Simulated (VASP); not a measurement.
# Si (Cmcm) in VASP: further runs

The runs below take Si through single point, relaxation of cell and atoms, with PBE.

Program: VASP 6.6.1. These are calculated values, not measurements. Logs are shortened: lines on timing, memory, paths and dates and some standing lists are left out, and cuts for length are marked.

**1. Starting point**

It takes space group Cmcm (No. 63, orthorhombic). The conventional cell has a = 3.517 Å, b = 3.607 Å, c = 5.004 Å, α = 90.00°, β = 90.00°, γ = 90.00°. Si (site symmetry m2m) is surrounded by 6 Si at 2.52 to 2.56 Å.

The cell was built by a generator and needn't be a form met in nature.

**2. Single point, PBE**

File INCAR:

```
SYSTEM = Si
ALGO = Normal
EDIFF = 1E-6
ENCUT = 520
GGA = PE
ISIF = 2
ISMEAR = 0
LASPH = .True.
LCHARG = .False.
LREAL = .False.
LWAVE = .False.
NBANDS = 11
NELM = 80
PREC = Accurate
SIGMA = 0.1
```

File KPOINTS:

```
k-points
0
Gamma
  6 6 4
  0 0 0
```

File POSCAR:

```
Si
1.0
    1.7585939175     -1.8033189883      0.0000000000
    1.7585939175      1.8033189883      0.0000000000
    0.0000000000      0.0000000000      5.0040022283
Si
2
Direct
    0.4282213309      0.5717786691      0.2500000000
    0.5717786691      0.4282213309      0.7500000000
```

Potentials or basis: VASP PAW PBE potentials, release 64 (Si).

Started as:

```bash
cat potpaw_PBE.64/Si/POTCAR > POTCAR
mpirun -np 1 vasp_std > vasp.out
```

OUTCAR:

```text
SYSTEM = Si
   EDIFF = 1E-6
   ENCUT = 520
   GGA = PE
   ISIF = 2
   ISMEAR = 0
   LASPH = .True.
   LREAL = .False.
   NELM = 80
   PREC = Accurate

 ion  position               nearest neighbor table
   1  0.428  0.572  0.250-   2 2.56   2 2.56
   2  0.572  0.428  0.750-   1 2.56   1 2.56

  LATTYP: Found a base centered orthorhombic cell.
 ALAT       =     3.5171878350
 B/A-ratio  =     1.0254322902
 C/A-ratio  =     1.4227281746

  Lattice vectors:

 A1 = (   1.7585939175,  -1.8033189883,   0.0000000000)
 A2 = (   1.7585939175,   1.8033189883,   0.0000000000)
 A3 = (   0.0000000000,   0.0000000000,   5.0040022283)

Analysis of symmetry for initial positions (statically):
=====================================================================
 Subroutine PRICEL returns:
 Original cell was already a primitive cell.

 Routine SETGRP: Setting up the symmetry group for a
 base centered orthorhombic supercell.

 Subroutine GETGRP returns: Found  8 space group operations
 (whereof  4 operations were pure point group operations)
 out of a pool of  8 trial point group operations.

The static configuration has the point symmetry C_2h.
 The point group associated with its full space group is D_2h.

Analysis of symmetry for dynamics (positions and initial velocities):
=====================================================================
 Subroutine PRICEL returns:
 Original cell was already a primitive cell.

 Routine SETGRP: Setting up the symmetry group for a
 base centered orthorhombic supercell.

 Subroutine GETGRP returns: Found  8 space group operations
 (whereof  4 operations were pure point group operations)
 out of a pool of  8 trial point group operations.

The dynamic configuration has the point symmetry C_2h.
 The point group associated with its full space group is D_2h.

 Subroutine INISYM returns: Found  8 space group operations
 (whereof  4 operations are pure point group operations),
 and found     1 'primitive' translations

----------------------------------------------------------------------------------------

                                     Primitive cell

  volume of cell :      31.7384

  direct lattice vectors                    reciprocal lattice vectors
     1.758593918 -1.803318988  0.000000000     0.284318054 -0.277266531  0.000000000
     1.758593918  1.803318988  0.000000000     0.284318054  0.277266531  0.000000000
     0.000000000  0.000000000  5.004002228     0.000000000  0.000000000  0.199840039

  length of vectors
     2.518851314  2.518851314  5.004002228     0.397131571  0.397131571  0.199840039

  position of ions in fractional coordinates (direct lattice)
     0.428221331  0.571778669  0.250000000
     0.571778669  0.428221331  0.750000000

  ion indices of the primitive-cell ions
   primitive index   ion index
                 1           1
                 2           2

----------------------------------------------------------------------------------------

 KPOINTS: k-points

Automatic generation of k-mesh.
 Grid dimensions read from file:
 generate k-points for:    6    6    4

 Generating k-lattice:

  Cartesian coordinates                     Fractional coordinates (reciprocal lattice)
     0.047386342 -0.046211088  0.000000000     0.166666667 -0.000000000  0.000000000
     0.047386342  0.046211088  0.000000000    -0.000000000  0.166666667  0.000000000
     0.000000000  0.000000000  0.049960010     0.000000000  0.000000000  0.250000000

  Length of vectors
     0.066188595  0.066188595  0.049960010

  Shift w.r.t. Gamma in fractional coordinates (k-lattice)
     0.000000000  0.000000000  0.000000000

 Subroutine IBZKPT returns following result:
 ===========================================

 Found     39 irreducible k-points:

 Following reciprocal coordinates:
            Coordinates               Weight
  0.000000  0.000000  0.000000      1.000000
  0.166667  0.000000  0.000000      4.000000
  0.333333  0.000000  0.000000      4.000000
  0.500000  0.000000  0.000000      2.000000
  0.166667  0.166667  0.000000      2.000000
  0.333333  0.166667  0.000000      4.000000
[... 16 lines left out ...]
  0.333333  0.333333  0.250000      4.000000
  0.500000  0.333333  0.250000      8.000000
 [... further k-points ...]
   k-points           NKPTS =     39   k-points in BZ     NKDIM =     39   number of bands    NBANDS=     11
   number of dos      NEDOS =    301   number of ions     NIONS =      2
   total plane-waves  NPLWV =  16000
   dimension x,y,z NGX =    20 NGY =   20 NGZ =   40
   dimension x,y,z NGXF=    40 NGYF=   40 NGZF=   80
   ions per type =               2
   NGX,Y,Z   is equivalent  to a cutoff of  13.20, 13.20, 13.29 a.u.
   NGXF,Y,Z  is equivalent  to a cutoff of  26.40, 26.40, 26.58 a.u.
 SYSTEM =  Si
   PREC   = accura    normal or accurate (medium, high low for compatibility)
   ISTART =      0    job   : 0-new  1-cont  2-samecut
   ICHARG =      2    charge: 1-file 2-atom 10-const
   ISPIN  =      1    spin polarized calculation?
   LNONCOLLINEAR =      F non collinear calculations
   LSORBIT =      F    spin-orbit coupling
   LASPH  =      T    aspherical Exc in radial PAW
   ENCUT  =  520.0 eV  38.22 Ry    6.18 a.u.   4.68  4.68  9.30*2*pi/ulx,y,z
   NELM   =     80;   NELMIN=  2; NELMDL= -5     # of ELM steps
   EDIFF  = 0.1E-05   stopping-criterion for ELM
   LREAL  =      F    real-space projection
   EDIFFG = 0.1E-04   stopping-criterion for IOM
   NSW    =      0    number of steps for IOM
   IBRION =     -1    ionic relax: 0-MD 1-quasi-New 2-CG
   NFREE  =      0    steps in history (QN), initial steepest desc. (CG)
   ISIF   =      2    stress and relaxation
   ISYM   =      2    0-nonsym 1-usesym 2-fastsym
   POTIM  = 0.5000    time-step for ionic-motion
   TEBEG  =    0.0;   TEEND  =   0.0 temperature during run
   PSTRESS=    0.0 pullay stress
   NELECT =       8.0000    total number of electrons
   NUPDOWN=      -1.0000    fix difference up-down
   EMIN   =  10.00;   EMAX   =-10.00  energy-range for DOS
   EFERMI =   0.00;   METHOD = LEGACY
   ISMEAR =     0;   SIGMA  =   0.10  broadening in eV -4-tet -1-fermi 0-gaus
   EFERMI_NEDOS =   21; number of points for ismear=-14 and -15
   IALGO  =     38    algorithm
   IMIX   =      4    mixing-type and parameters
     AMIX     =   0.40;   BMIX     =  1.00
     AMIX_MAG =   1.60;   BMIX_MAG =  1.00
  volume/ion in A,a.u.               =      15.87       107.09
  Fermi-wavevector in a.u.,A,eV,Ry     =   1.034133  1.954228 14.550486  1.069431
  Thomas-Fermi vector in A             =   2.168413
   LORBIT       =      0    0 simple, 1 ext, 2 COOP (PROOUT), +10 PAW based schemes
   GGA     = PE    functional components
   LHFCALC =     F    Hartree Fock is set to
   AEXX    =    0.0000 exact exchange contribution
   IVDW    =     0    specifies the selected vdW correction
   LEPSILON=     F    determine dielectric tensor
   LRPA    =     F    only Hartree local field effects (RPA)
 non-spin polarized calculation
 Gauss-broadening in eV      SIGMA  =   0.10
  energy-cutoff  :      520.00
  volume of cell :       31.74
 maximum number of plane-waves:       875
   NGX =  9   NGY =  9   NGZ = 19

 number of electron       8.0000001 magnetization

 Free energy of the ion-electron system (eV)
  ---------------------------------------------------
  ext. energy  EPLUGINS =         0.00000000
  ---------------------------------------------------
  free energy    TOTEN  =       -10.18094636 eV

  energy without entropy =      -10.17904703  energy(sigma->0) =      -10.17999670

 E-fermi :   8.6024     XC(G=0): -10.7140

 val. band max:        8.6021253159   @ k =  -0.3333   0.3333   0.0000
 cond. band min:       8.7370237790   @ k =   0.3333   0.1667   0.2500
 fundamental gap:      0.1348984631
 Fermi energy:         8.6024373076

 k-point     1 :       0.0000    0.0000    0.0000
  band No.  band energies     occupation
      1      -4.8202      2.00000
      2      -0.0751      2.00000
      3       1.9427      2.00000
      4      15.9858      0.00000
      5      16.0848      0.00000
      6      16.1171      0.00000
      7      16.3307      0.00000
      8      16.6335      0.00000
      9      18.8717      0.00000
     10      19.4544      0.00000
     11      19.5331      0.00000

 k-point     2 :       0.1667    0.0000    0.0000
  band No.  band energies     occupation
      1      -4.1968      2.00000
      2       0.5460      2.00000
      3       2.5183      2.00000
      4      10.3746      0.00000
      5      14.1273      0.00000
      6      16.5257      0.00000
      7      16.6662      0.00000
      8      17.0781      0.00000
      9      18.3510      0.00000
     10      19.7552      0.00000
     11      21.3991      0.00000

 k-point     3 :       0.3333    0.0000    0.0000
  band No.  band energies     occupation
      1      -2.3634      2.00000
      2       2.3795      2.00000
      3       4.1626      2.00000
      4       5.2129      2.00000
      5       9.4174      0.00000
      6      12.5140      0.00000
      7      17.9493      0.00000
      8      18.5557      0.00000
      9      18.5568      0.00000
     10      21.1876      0.00000
     11      24.0484      0.00000
[... 267 lines left out ...]
 k-point    23 :       0.3333    0.3333    0.2500
  band No.  band energies     occupation
      1       0.5322      2.00000
      2       3.2222      2.00000
      3       6.9661      2.00000
      4       7.7304      2.00000
      5       8.4522      1.96635
      6       9.9636      0.00000
      7      11.9314      0.00000
      8      15.1816      0.00000
      9      16.6058      0.00000
     10      16.7642      0.00000
     11      18.1081      0.00000

 k-point    24 :       0.5000    0.3333    0.2500
  band No.  band energies     occupation
      1       2.7044      2.00000
      2       4.3335      2.00000
      3       5.3934      2.00000
      4       6.6694      2.00000
      5       9.6832      0.00000
      6      10.1448      0.00000
      7      12.7980      0.00000
      8      13.4873      0.00000
      9      13.9769      0.00000
     10      15.2890      0.00000
     11      18.0174      0.00000

 [... further k-points ...]

------------------------ aborting loop because EDIFF is reached ----------------------------------------

  FORCE on cell =-STRESS in cart. coord.  units (eV):
  Direction    XX          YY          ZZ          XY          YZ          ZX
  --------------------------------------------------------------------------------------
  -------------------------------------------------------------------------------------
  Total        0.0366875     -0.0628489     -0.0004963      0.0000000      0.0000000      0.0000000
  in kB        1.8520108     -3.1726512     -0.0250559      0.0000000      0.0000000      0.0000000
  external PRESSURE =      -0.4485654 kB  Pullay stress =       0.0000000 kB

 VOLUME and BASIS-vectors are now :
 -----------------------------------------------------------------------------
  energy-cutoff  :      520.00
  volume of cell :       31.74
      direct lattice vectors                 reciprocal lattice vectors
     1.758593918 -1.803318988  0.000000000     0.284318054 -0.277266531  0.000000000
     1.758593918  1.803318988  0.000000000     0.284318054  0.277266531  0.000000000
     0.000000000  0.000000000  5.004002228     0.000000000  0.000000000  0.199840039

 POSITION                                       TOTAL-FORCE (eV/Angst)
 -----------------------------------------------------------------------------------
      1.75859      0.25888      1.25100         0.000000     -0.006248      0.000000
      1.75859     -0.25888      3.75300         0.000000      0.006248     -0.000000
 -----------------------------------------------------------------------------------
    total drift:                               -0.000000     -0.000000      0.000000

  FREE ENERGIE OF THE ION-ELECTRON SYSTEM (eV)
  ---------------------------------------------------
  free  energy   TOTEN  =       -10.1809463637 eV

  energy  without entropy=      -10.1790470290  energy(sigma->0) =      -10.17999670
```

Wall time 9.4 s (1 thread of AMD EPYC 9R45 (Zen 5), shared host); peak memory 0.1 GiB.

What came out:

```yaml
Free_energy: -10.1809 eV
Pressure: 0.0 GPa
Largest_force: 0.006 eV/Å
Band_gap_on_the_k_mesh: none (metal or under the smearing width)
```

Forces on the atoms (eV/Å):
```
Si   0.000 -0.006  0.000
Si   0.000  0.006  0.000
```

Stress tensor (GPa, compression positive):
```
 0.19  0.00  0.00
 0.00 -0.32  0.00
 0.00  0.00  0.00
```

Caveat: the k mesh is coarse (spacing up to 0.42 Å⁻¹), so the values aren't converged.

**3. Relaxation of cell and atoms, PBE**

This run uses another cell than the first one, of 15.93 Å³/atom, 1.004 times its volume.

File INCAR:

```
  PREC = Accurate
  ENCUT = 600
  EDIFF = 1E-6
  ISMEAR = 0
  SIGMA = 0.1
  LREAL = F
  LASPH = T
  NELM = 60
  ALGO = Normal
  ISIF = 3
  LWAVE = F
  LCHARG = F
  GGA = PE
  IBRION = 2
  NSW = 90
  EDIFFG = -0.04
```

File KPOINTS:

```
Automatic mesh
0
Gamma
  6 6 4
```

File POSCAR:

```
Si
1.0
    1.7169429775     -1.8329044118      0.0000000000
    1.7169429775      1.8329044118      0.0000000000
    0.0000000000      0.0000000000      5.0629037854
Si
2
Direct
    0.4423135831      0.5576864169      0.2500000000
    0.5576864169      0.4423135831      0.7500000000
```

Potentials or basis: VASP PAW PBE potentials, release 64 (Si).

Started as:

```bash
cat potpaw_PBE.64/Si/POTCAR > POTCAR
mpirun -np 1 vasp_std > vasp.out
```

Run time: 26 s. Hardware: 1 thread of AMD EPYC 9R45 (Zen 5), shared host; peak memory 0.1 GiB.

The run converged. Its results:

```
Free energy                            : -10.1794 eV
Relaxed volume                         : 15.92 Å³/atom
Relaxed cell                           : a = 2.521 Å, b = 2.521 Å, c = 5.011 Å, α = 90.00°, β = 90.00°, γ = 90.99°
Space group after relaxing (to 0.05 Å) : Cmcm (No. 63)
Energy gained by relaxing              : 4.8 meV/atom
Ionic steps                            : 6
Pressure after relaxing                : 0.1 GPa
Largest force after relaxing           : 0.039 eV/Å
Band gap on the k mesh                 : none (metal or under the smearing width)
```

Forces in eV/Å, atoms in the order of the input:
```
Si   0.000  0.039  0.000
Si   0.000 -0.039  0.000
```

Stress tensor (GPa, compression positive):
```
-0.36  0.00  0.00
 0.00  0.37  0.00
 0.00  0.00  0.33
```

The path:
| step | energy change (eV) | largest force (eV/Å) | pressure (GPa) | volume (Å³) |
| --- | --- | --- | --- | --- |
| 1 | 0.0000 | 0.0272 | 0.05 | 31.87 |
| 2 | -0.0038 | 0.0268 | -0.07 | 31.89 |
| 3 | -0.0078 | 0.0275 | -0.13 | 31.91 |
| 4 | -0.0041 | 0.0196 | -0.09 | 31.94 |
| 5 | -0.0086 | 0.0276 | -0.15 | 31.92 |
| 6 | -0.0096 | 0.0391 | 0.11 | 31.84 |

Final structure:
```cif
data_structure
_symmetry_space_group_name_H-M 'P 1'
_symmetry_Int_Tables_number 1
_cell_length_a 2.5211
_cell_length_b 2.5211
_cell_length_c 5.0107
_cell_angle_alpha 90.000
_cell_angle_beta 90.000
_cell_angle_gamma 90.992
_cell_volume 31.84
loop_
_atom_site_label
_atom_site_type_symbol
_atom_site_fract_x
_atom_site_fract_y
_atom_site_fract_z
_atom_site_occupancy
Si1 Si 0.44032 0.55968 0.25000 1
Si2 Si 0.55968 0.44032 0.75000 1
```

Levels at points of the mesh, in eV from the Fermi level:
| k point | band 2 | band 3 | band 4 | band 5 | band 6 | band 7 |
| --- | --- | --- | --- | --- | --- | --- |
| (0.00, 0.00, 0.00) | -8.64 | -6.62 | 7.40 | 7.49 | 7.57 | 7.79 |
| (0.50, 0.00, 0.00) | -6.75 | -3.42 | -2.93 | -2.84 | 1.21 | 10.32 |
| (0.50, 0.50, 0.00) | -3.03 | -2.83 | -0.01 | 0.72 | 0.72 | 1.99 |
| (0.00, 0.00, 0.50) | -11.96 | -0.74 | -0.74 | 8.36 | 8.36 | 8.90 |
| (0.50, 0.00, 0.50) | -7.27 | -5.45 | -5.45 | 3.30 | 3.30 | 6.54 |
| (0.50, 0.50, 0.50) | -2.35 | -1.63 | -1.63 | -1.61 | -1.61 | 2.53 |

Caveat: the k mesh is coarse (spacing up to 0.42 Å⁻¹), so the values aren't converged.
